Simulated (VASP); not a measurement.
A convergence study with VASP on MnSe (space group I4mm): a few settings are varied, all else stays as given below, so the limit is that of these other settings. The cell's lengths are 1 % over those of the tabulated start and one atom is moved, so it is off equilibrium.

```yaml
crystal:
  lattice:
    - [0.00000, 2.76163, 2.76163]
    - [2.76163, 0.00000, 2.76163]
    - [2.76163, 2.76163, 0.00000]
  atoms:
    - { symbol: Mn, position: [0.00000, 0.00000, 0.00000] }
    - { symbol: Se, position: [0.48903, 0.51097, 0.51097] }
```

Level of theory: PBEsol GGA, VASP's PBE PAW potentials (set 64) (plane waves; VASP 6.6.1). The last row used: 550 eV cut-off, 10×10×10 Γ-centred mesh, first-order Methfessel-Paxton smearing of 0.10 eV, potentials Mn_pv Se.

With one Mn atom in the cell, the order is ferromagnetic. Other spin orders were not tried in this run.

```tsv
setting	E (eV/atom)	pressure (GPa)	largest force (eV/Å)	moment (μB)	electronic steps
ALGO = Normal, EDIFF = 1E-2	-6.9573	-0.36	0.093	4.823	8
ALGO = Normal, EDIFF = 1E-3	-6.9539	-6.99	0.092	4.785	10
ALGO = Normal, EDIFF = 1E-4	-6.9539	-7.11	0.094	4.786	11
ALGO = Normal, EDIFF = 1E-5	-6.9539	-6.78	0.094	4.786	13
ALGO = Normal, EDIFF = 1E-6	-6.9539	-6.81	0.094	4.785	15
ALGO = Normal, EDIFF = 1E-7	-6.9539	-6.81	0.094	4.785	16
ALGO = Normal, EDIFF = 1E-8	-6.9539	-6.80	0.094	4.785	19
ALGO = Normal, EDIFF = 1E-9	-6.9539	-6.80	0.094	4.785	20
ALGO = Fast, EDIFF = 1E-2	-6.9562	1.65	0.097	4.814	8
ALGO = Fast, EDIFF = 1E-3	-6.9538	-5.89	0.091	4.787	10
ALGO = Fast, EDIFF = 1E-4	-6.9539	-6.77	0.094	4.785	12
ALGO = Fast, EDIFF = 1E-5	-6.9539	-6.70	0.094	4.785	14
ALGO = Fast, EDIFF = 1E-6	-6.9539	-6.81	0.094	4.785	15
ALGO = Fast, EDIFF = 1E-7	-6.9539	-6.81	0.094	4.785	17
ALGO = Fast, EDIFF = 1E-8	-6.9539	-6.80	0.094	4.785	20
ALGO = Fast, EDIFF = 1E-9	-6.9539	-6.80	0.094	4.785	22
ALGO = All, EDIFF = 1E-2	-6.9527	-6.39	0.093	4.779	11
ALGO = All, EDIFF = 1E-3	-6.9538	-6.74	0.095	4.783	13
ALGO = All, EDIFF = 1E-4	-6.9539	-6.74	0.093	4.785	15
ALGO = All, EDIFF = 1E-5	-6.9539	-6.82	0.094	4.785	16
ALGO = All, EDIFF = 1E-6	-6.9539	-6.81	0.094	4.785	18
ALGO = All, EDIFF = 1E-7	-6.9539	-6.80	0.094	4.785	20
ALGO = All, EDIFF = 1E-8	-6.9539	-6.80	0.094	4.785	21
ALGO = All, EDIFF = 1E-9	-6.9539	-6.80	0.094	4.785	25
```

Left out are rungs that failed or repeat a setting and relaxations that didn't move; long series are thinned to 24 rows.

The structure comes from a computed database's MnSe entry (space group no. 225); how it stands against other phases isn't given here. The cell was not relaxed at this level, it is distorted from the ideal structure.
